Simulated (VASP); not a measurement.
# CsSbO3 (Pm-3m) in VASP: notebook

Runs on CsSbO3. Level: PBEsol. Tasks: single point, relaxation of cell and atoms.

Everything below comes from runs of VASP 6.6.1. Logs are shortened: lines on timing, memory, paths and dates and some standing lists are left out, and cuts for length are marked.

## 1. The cell of the first run

The structure is cubic, space group Pm-3m (No. 221). The conventional cell has a = 4.133 Å, b = 4.133 Å, c = 4.133 Å, α = 90.00°, β = 90.00°, γ = 90.00°. Cs (site symmetry m-3m) has 12 O at 2.92 Å and 8 Sb at 3.58 Å within 3.8 Å. Within 2.7 Å of Sb (site symmetry m-3m) lie 6 O at 2.07 Å. Within 2.7 Å of O (site symmetry 4/mmm) lie 2 Sb at 2.07 Å.

## 2. Single point, PBEsol

INCAR

```
  ALGO = Normal
  EDIFF = 1E-6
  ENCUT = 520
  GGA = PS
  ISIF = 2
  ISMEAR = -1
  LASPH = T
  LCHARG = T
  LELF = T
  LREAL = F
  LVHAR = T
  LWAVE = F
  NBANDS = 24
  NELM = 100
  PREC = Accurate
  SIGMA = 0.03
```

KPOINTS

```
k-points
0
Gamma
  6 6 6
```

POSCAR

```
CsSbO3
1.0
    4.1329206686      0.0000000000      0.0000000000
    0.0000000000      4.1329206686      0.0000000000
    0.0000000000      0.0000000000      4.1329206686
Cs Sb O
1 1 3
Direct
    0.0000000000      0.0000000000      0.0000000000
    0.5000000000      0.5000000000      0.5000000000
    0.5000000000      0.5000000000      0.0000000000
    0.5000000000      0.0000000000      0.5000000000
    0.0000000000      0.5000000000      0.5000000000
```

Potentials or basis: VASP PAW PBE potentials, release 64 (Cs_sv, Sb, O).

Run with:

```console
cat potpaw_PBE.64/Cs_sv/POTCAR potpaw_PBE.64/Sb/POTCAR potpaw_PBE.64/O/POTCAR > POTCAR
mpirun -np 1 vasp_std > vasp.out
```

OUTCAR:

```text
EDIFF = 1E-6
   ENCUT = 520
   GGA = PS
   ISIF = 2
   ISMEAR = -1
   LASPH = T
   LREAL = F
   NELM = 100
   PREC = Accurate

 ion  position               nearest neighbor table
   1  0.000  0.000  0.000-
   2  0.500  0.500  0.500-   3 2.07   4 2.07   5 2.07   3 2.07   4 2.07   5 2.07
   3  0.500  0.500  0.000-   2 2.07   2 2.07
   4  0.500  0.000  0.500-   2 2.07   2 2.07
   5  0.000  0.500  0.500-   2 2.07   2 2.07

  LATTYP: Found a simple cubic cell.
 ALAT       =     4.1329206686

  Lattice vectors:

 A1 = (   4.1329206686,   0.0000000000,   0.0000000000)
 A2 = (   0.0000000000,   4.1329206686,   0.0000000000)
 A3 = (   0.0000000000,   0.0000000000,   4.1329206686)

Analysis of symmetry for initial positions (statically):
=====================================================================
 Subroutine PRICEL returns:
 Original cell was already a primitive cell.

 Routine SETGRP: Setting up the symmetry group for a
 simple cubic supercell.

 Subroutine GETGRP returns: Found 48 space group operations
 (whereof 48 operations were pure point group operations)
 out of a pool of 48 trial point group operations.

The static configuration has the point symmetry O_h .

Analysis of symmetry for dynamics (positions and initial velocities):
=====================================================================
 Subroutine PRICEL returns:
 Original cell was already a primitive cell.

 Routine SETGRP: Setting up the symmetry group for a
 simple cubic supercell.

 Subroutine GETGRP returns: Found 48 space group operations
 (whereof 48 operations were pure point group operations)
 out of a pool of 48 trial point group operations.

The dynamic configuration has the point symmetry O_h .

 Subroutine INISYM returns: Found 48 space group operations
 (whereof 48 operations are pure point group operations),
 and found     1 'primitive' translations

----------------------------------------------------------------------------------------

                                     Primitive cell

  volume of cell :      70.5946

  direct lattice vectors                    reciprocal lattice vectors
     4.132920669  0.000000000  0.000000000     0.241959641  0.000000000  0.000000000
     0.000000000  4.132920669  0.000000000     0.000000000  0.241959641  0.000000000
     0.000000000  0.000000000  4.132920669     0.000000000  0.000000000  0.241959641

  length of vectors
     4.132920669  4.132920669  4.132920669     0.241959641  0.241959641  0.241959641

  position of ions in fractional coordinates (direct lattice)
     0.000000000  0.000000000  0.000000000
     0.500000000  0.500000000  0.500000000
     0.500000000  0.500000000  0.000000000
     0.500000000  0.000000000  0.500000000
     0.000000000  0.500000000  0.500000000

  ion indices of the primitive-cell ions
   primitive index   ion index
                 1           1
                 2           2
                 3           3
                 4           4
                 5           5

----------------------------------------------------------------------------------------

 KPOINTS: k-points

Automatic generation of k-mesh.
 Grid dimensions read from file:
 generate k-points for:    6    6    6

 Generating k-lattice:

  Cartesian coordinates                     Fractional coordinates (reciprocal lattice)
     0.040326607  0.000000000  0.000000000     0.166666667  0.000000000  0.000000000
     0.000000000  0.040326607  0.000000000     0.000000000  0.166666667  0.000000000
     0.000000000  0.000000000  0.040326607     0.000000000  0.000000000  0.166666667

  Length of vectors
     0.040326607  0.040326607  0.040326607

  Shift w.r.t. Gamma in fractional coordinates (k-lattice)
     0.000000000  0.000000000  0.000000000

 Subroutine IBZKPT returns following result:
 ===========================================

 Found     20 irreducible k-points:

 Following reciprocal coordinates:
            Coordinates               Weight
  0.000000  0.000000  0.000000      1.000000
  0.166667  0.000000  0.000000      6.000000
  0.333333  0.000000  0.000000      6.000000
  0.500000  0.000000  0.000000      3.000000
  0.166667  0.166667  0.000000     12.000000
  0.333333  0.166667  0.000000     24.000000
[... 12 lines left out ...]
  0.500000  0.500000  0.333333      6.000000
  0.500000  0.500000  0.500000      1.000000
   k-points           NKPTS =     20   k-points in BZ     NKDIM =     20   number of bands    NBANDS=     24
   number of dos      NEDOS =    301   number of ions     NIONS =      5
   total plane-waves  NPLWV =  32768
   dimension x,y,z NGX =    32 NGY =   32 NGZ =   32
   dimension x,y,z NGXF=    64 NGYF=   64 NGZF=   64
   ions per type =               1   1   3
   NGX,Y,Z   is equivalent  to a cutoff of  12.87, 12.87, 12.87 a.u.
   NGXF,Y,Z  is equivalent  to a cutoff of  25.74, 25.74, 25.74 a.u.
 SYSTEM =  unknown system
   PREC   = accura    normal or accurate (medium, high low for compatibility)
   ISTART =      0    job   : 0-new  1-cont  2-samecut
   ICHARG =      2    charge: 1-file 2-atom 10-const
   ISPIN  =      1    spin polarized calculation?
   LNONCOLLINEAR =      F non collinear calculations
   LSORBIT =      F    spin-orbit coupling
   LASPH  =      T    aspherical Exc in radial PAW
   ENCUT  =  520.0 eV  38.22 Ry    6.18 a.u.   7.68  7.68  7.68*2*pi/ulx,y,z
   NELM   =    100;   NELMIN=  2; NELMDL= -5     # of ELM steps
   EDIFF  = 0.1E-05   stopping-criterion for ELM
   LREAL  =      F    real-space projection
   EDIFFG = 0.1E-04   stopping-criterion for IOM
   NSW    =      0    number of steps for IOM
   IBRION =     -1    ionic relax: 0-MD 1-quasi-New 2-CG
   NFREE  =      0    steps in history (QN), initial steepest desc. (CG)
   ISIF   =      2    stress and relaxation
   ISYM   =      2    0-nonsym 1-usesym 2-fastsym
   POTIM  = 0.5000    time-step for ionic-motion
   TEBEG  =    0.0;   TEEND  =   0.0 temperature during run
   PSTRESS=    0.0 pullay stress
   NELECT =      32.0000    total number of electrons
   NUPDOWN=      -1.0000    fix difference up-down
   EMIN   =  10.00;   EMAX   =-10.00  energy-range for DOS
   EFERMI =   0.00;   METHOD = LEGACY
   ISMEAR =    -1;   SIGMA  =   0.03  broadening in eV -4-tet -1-fermi 0-gaus
   EFERMI_NEDOS =   21; number of points for ismear=-14 and -15
   IALGO  =     38    algorithm
   IMIX   =      4    mixing-type and parameters
     AMIX     =   0.40;   BMIX     =  1.00
     AMIX_MAG =   1.60;   BMIX_MAG =  1.00
  volume/ion in A,a.u.               =      14.12        95.28
  Fermi-wavevector in a.u.,A,eV,Ry     =   1.257577  2.376475 21.517596  1.581499
  Thomas-Fermi vector in A             =   2.391229
   LORBIT       =      0    0 simple, 1 ext, 2 COOP (PROOUT), +10 PAW based schemes
   GGA     = PS    functional components
   LHFCALC =     F    Hartree Fock is set to
   AEXX    =    0.0000 exact exchange contribution
   IVDW    =     0    specifies the selected vdW correction
   LEPSILON=     F    determine dielectric tensor
   LRPA    =     F    only Hartree local field effects (RPA)
 non-spin polarized calculation
  energy-cutoff  :      520.00
  volume of cell :       70.59
 maximum number of plane-waves:      1935
 NGX is ok and might be reduce to    32
   NGX = 15   NGY = 15   NGZ = 15

 number of electron      32.0000018 magnetization

 Free energy of the ion-electron system (eV)
  ---------------------------------------------------
  ext. energy  EPLUGINS =         0.00000000
  ---------------------------------------------------
  free energy    TOTEN  =       -27.77439964 eV

  energy without entropy =      -27.76813432  energy(sigma->0) =      -27.77126698

 E-fermi :   4.0709     XC(G=0): -11.3022

 val. band max:        4.0444179214   @ k =   0.5000   0.5000   0.5000
 cond. band min:       4.1975516537   @ k =   0.1667   0.1667   0.0000
 fundamental gap:      0.1531337323
 Fermi energy:         4.0709174792

 k-point     1 :       0.0000    0.0000    0.0000
  band No.  band energies     occupation
      1     -15.2222      2.00000
      2     -12.8033      2.00000
      3     -11.8301      2.00000
      4     -11.8301      2.00000
      5      -2.6491      2.00000
      6      -2.6491      2.00000
[... 16 lines left out ...]
     23      13.3584      0.00000
     24      15.3678      0.00000

 k-point     2 :       0.1667    0.0000    0.0000
  band No.  band energies     occupation
      1     -15.0761      2.00000
      2     -12.8927      2.00000
      3     -12.0125      2.00000
      4     -11.8247      2.00000
      5      -2.6048      2.00000
      6      -2.4989      2.00000
[... 16 lines left out ...]
     23      13.7780      0.00000
     24      14.8842      0.00000

 k-point     3 :       0.3333    0.0000    0.0000
  band No.  band energies     occupation
      1     -14.6591      2.00000
      2     -13.2983      2.00000
      3     -12.2592      2.00000
      4     -11.8139      2.00000
      5      -2.6936      2.00000
      6      -2.0982      2.00000
[... 16 lines left out ...]
     23      13.7732      0.00000
     24      15.7481      0.00000

 k-point     4 :       0.5000    0.0000    0.0000
  band No.  band energies     occupation
      1     -14.1647      2.00000
      2     -13.8394      2.00000
      3     -12.3227      2.00000
      4     -11.8080      2.00000
      5      -2.8050      2.00000
      6      -1.7599      2.00000
[... 16 lines left out ...]
     23      14.3667      0.00000
     24      15.4671      0.00000

 k-point     5 :       0.1667    0.1667    0.0000
  band No.  band energies     occupation
      1     -14.9348      2.00000
      2     -12.9452      2.00000
      3     -12.1067      2.00000
      4     -11.9172      2.00000
      5      -3.1107      2.00000
      6      -2.3563      2.00000
[... 16 lines left out ...]
     23      14.0580      0.00000
     24      14.2377      0.00000

 k-point     6 :       0.3333    0.1667    0.0000
  band No.  band energies     occupation
      1     -14.5343      2.00000
      2     -13.2525      2.00000
      3     -12.3506      2.00000
      4     -11.9511      2.00000
      5      -3.6141      2.00000
      6      -1.9836      2.00000
[... 16 lines left out ...]
     23      14.0025      0.00000
     24      15.1337      0.00000
[... 271 lines left out ...]
 k-point    17 :       0.3333    0.3333    0.3333
  band No.  band energies     occupation
      1     -13.8679      2.00000
      2     -13.1171      2.00000
      3     -12.5459      2.00000
      4     -12.5459      2.00000
      5      -6.0194      2.00000
      6      -1.9526      2.00000
[... 16 lines left out ...]
     23      14.9999      0.00000
     24      15.8689      0.00000

 k-point    18 :       0.5000    0.3333    0.3333
  band No.  band energies     occupation
      1     -13.7091      2.00000
      2     -13.0740      2.00000
      3     -12.7199      2.00000
      4     -12.5319      2.00000
      5      -6.3539      2.00000
      6      -2.0659      2.00000
[... 16 lines left out ...]
     23      15.3726      0.00000
     24      15.7995      0.00000

 k-point    19 :       0.5000    0.5000    0.3333
  band No.  band energies     occupation
      1     -13.6466      2.00000
      2     -12.8047      2.00000
      3     -12.7535      2.00000
      4     -12.7535      2.00000
      5      -6.7151      2.00000
      6      -2.1795      2.00000
[... 16 lines left out ...]
     23      15.2864      0.00000
     24      15.8634      0.00000

 k-point    20 :       0.5000    0.5000    0.5000
  band No.  band energies     occupation
      1     -13.6196      2.00000
      2     -12.7376      2.00000
      3     -12.7376      2.00000
      4     -12.7376      2.00000
      5      -7.1149      2.00000
      6      -2.3471      2.00000
[... 16 lines left out ...]
     23      15.2570      0.00000
     24      17.2626      0.00000

------------------------ aborting loop because EDIFF is reached ----------------------------------------

  FORCE on cell =-STRESS in cart. coord.  units (eV):
  Direction    XX          YY          ZZ          XY          YZ          ZX
  --------------------------------------------------------------------------------------
  -------------------------------------------------------------------------------------
  Total        0.0561099      0.0561099      0.0561099     -0.0000000     -0.0000000      0.0000000
  in kB        1.2734417      1.2734417      1.2734417     -0.0000000     -0.0000000      0.0000000
  external PRESSURE =       1.2734417 kB  Pullay stress =       0.0000000 kB

 VOLUME and BASIS-vectors are now :
 -----------------------------------------------------------------------------
  energy-cutoff  :      520.00
  volume of cell :       70.59
      direct lattice vectors                 reciprocal lattice vectors
     4.132920669  0.000000000  0.000000000     0.241959641  0.000000000  0.000000000
     0.000000000  4.132920669  0.000000000     0.000000000  0.241959641  0.000000000
     0.000000000  0.000000000  4.132920669     0.000000000  0.000000000  0.241959641

 POSITION                                       TOTAL-FORCE (eV/Angst)
 -----------------------------------------------------------------------------------
      0.00000      0.00000      0.00000         0.000000      0.000000      0.000000
      2.06646      2.06646      2.06646         0.000000      0.000000      0.000000
      2.06646      2.06646      0.00000         0.000000      0.000000      0.000000
      2.06646      0.00000      2.06646         0.000000      0.000000      0.000000
      0.00000      2.06646      2.06646         0.000000      0.000000      0.000000
 -----------------------------------------------------------------------------------
    total drift:                                0.000000     -0.000000     -0.000000

  FREE ENERGIE OF THE ION-ELECTRON SYSTEM (eV)
  ---------------------------------------------------
  free  energy   TOTEN  =       -27.7743996357 eV

  energy  without entropy=      -27.7681343215  energy(sigma->0) =      -27.77126698
```

It took 25 s on 1 thread of Intel Xeon Platinum 8259CL at 2.50GHz (Skylake/Cascade Lake), shared host; peak memory 0.19 GiB.

Results:

| Quantity | Value |
| --- | --- |
| Free energy | -27.7744 eV |
| Pressure | 0.1 GPa |
| Band gap on the k mesh | zero (bands 16 and 17 overlap by 0.04 eV) |

Caveat: the cell is a generated cubic perovskite structure, which needn't be the stable form of CsSbO3; semilocal functionals underestimate gaps, so a narrow gap can read as zero; the PAW data sets were made with another functional, which shifts forces and pressure a little; spin-orbit coupling is left out, which moves the levels of the heavy elements.

## 3. Relaxation of cell and atoms, PBEsol

This run uses another cell than the first one, of 12.76 Å³/atom.

INCAR

```
SYSTEM = CsSbO3
ALGO = Normal
EDIFF = 1E-7
EDIFFG = -0.01
ENCUT = 600
GGA = PS
IBRION = 2
ISIF = 3
ISMEAR = -1
LASPH = .TRUE.
LCHARG = .FALSE.
LREAL = .FALSE.
LWAVE = .FALSE.
NELM = 60
NSW = 100
PREC = Accurate
SIGMA = 0.03
```

KPOINTS

```
k-points
0
G
  6 6 6
  0 0 0
```

POSCAR: that of step 2 with these lines changed.

```diff
@@ -2,5 +2,5 @@
 1.0
-    4.1329206686      0.0000000000      0.0000000000
-    0.0000000000      4.1329206686      0.0000000000
-    0.0000000000      0.0000000000      4.1329206686
+    3.9957074200      0.0000000000      0.0000000000
+    0.0000000000      3.9957074200      0.0000000000
+    0.0000000000      0.0000000000      3.9957074200
 Cs Sb O
```

Potentials or basis: VASP PAW PBE potentials, release 64 (Cs_sv, Sb, O).

Run with:

```console
cat potpaw_PBE.64/Cs_sv/POTCAR potpaw_PBE.64/Sb/POTCAR potpaw_PBE.64/O/POTCAR > POTCAR
mpirun -np 1 vasp_std > vasp.out
```

Run time: 81 s. Hardware: 1 thread of Intel Xeon Platinum 8259CL at 2.50GHz (Skylake/Cascade Lake), shared host; peak memory 0.2 GiB.

It converged, with:

| Quantity | Value |
| --- | --- |
| Free energy | -27.7703 eV |
| Relaxed volume | 14.12 Å³/atom |
| Relaxed cell | a = 4.133 Å, b = 4.133 Å, c = 4.133 Å, α = 90.00°, β = 90.00°, γ = 90.00° |
| Space group after relaxing (to 0.1 Å) | Pm-3m (No. 221) |
| Energy gained by relaxing | 63.7 meV/atom |
| Ionic steps | 4 |
| Pressure after relaxing | 0.1 GPa |
| Band gap on the k mesh | zero (bands 16 and 17 overlap by 0.04 eV) |

The path:
```csv
step,energy change (eV),largest force (eV/Å),pressure (GPa),volume (Å³)
1,0.0000,0.0000,16.71,63.79
2,-0.1540,0.0000,-7.83,76.89
3,-0.3187,0.0000,-0.17,70.75
4,-0.3187,0.0000,0.08,70.60
```

Final structure:
```
Cs Sb O
1.0
     4.13309    0.00000    0.00000
     0.00000    4.13309    0.00000
     0.00000    0.00000    4.13309
Cs Sb O
1 1 3
Cartesian
  0.0000 0.0000 0.0000
  2.0665 2.0665 2.0665
  2.0665 2.0665 0.0000
  2.0665 0.0000 2.0665
  0.0000 2.0665 2.0665
```

Levels at points of the mesh, in eV from the Fermi level:
```tsv
k point	band 12	band 13	band 14	band 15	band 16	band 17	band 18	band 19	band 20
(0.00, 0.00, 0.00)	-1.03	-1.03	-1.03	-0.06	-0.06	-0.06	7.01	7.01	8.94
(0.50, 0.00, 0.00)	-1.52	-1.20	-1.20	-0.59	-0.59	2.40	7.41	8.73	9.41
(0.50, 0.50, 0.00)	-1.64	-1.64	-0.45	-0.45	-0.07	4.65	6.32	6.32	8.86
(0.50, 0.50, 0.50)	-0.28	-0.28	-0.03	-0.03	-0.03	4.50	4.50	4.50	6.66
```

Caveat: the cell is a generated cubic perovskite structure, which needn't be the stable form of CsSbO3; semilocal functionals underestimate gaps, so a narrow gap can read as zero; the PAW data sets were made with another functional, which shifts forces and pressure a little; spin-orbit coupling is left out, which moves the levels of the heavy elements.

The gap in the log of VASP goes by the Fermi energy; the results here count the filled bands.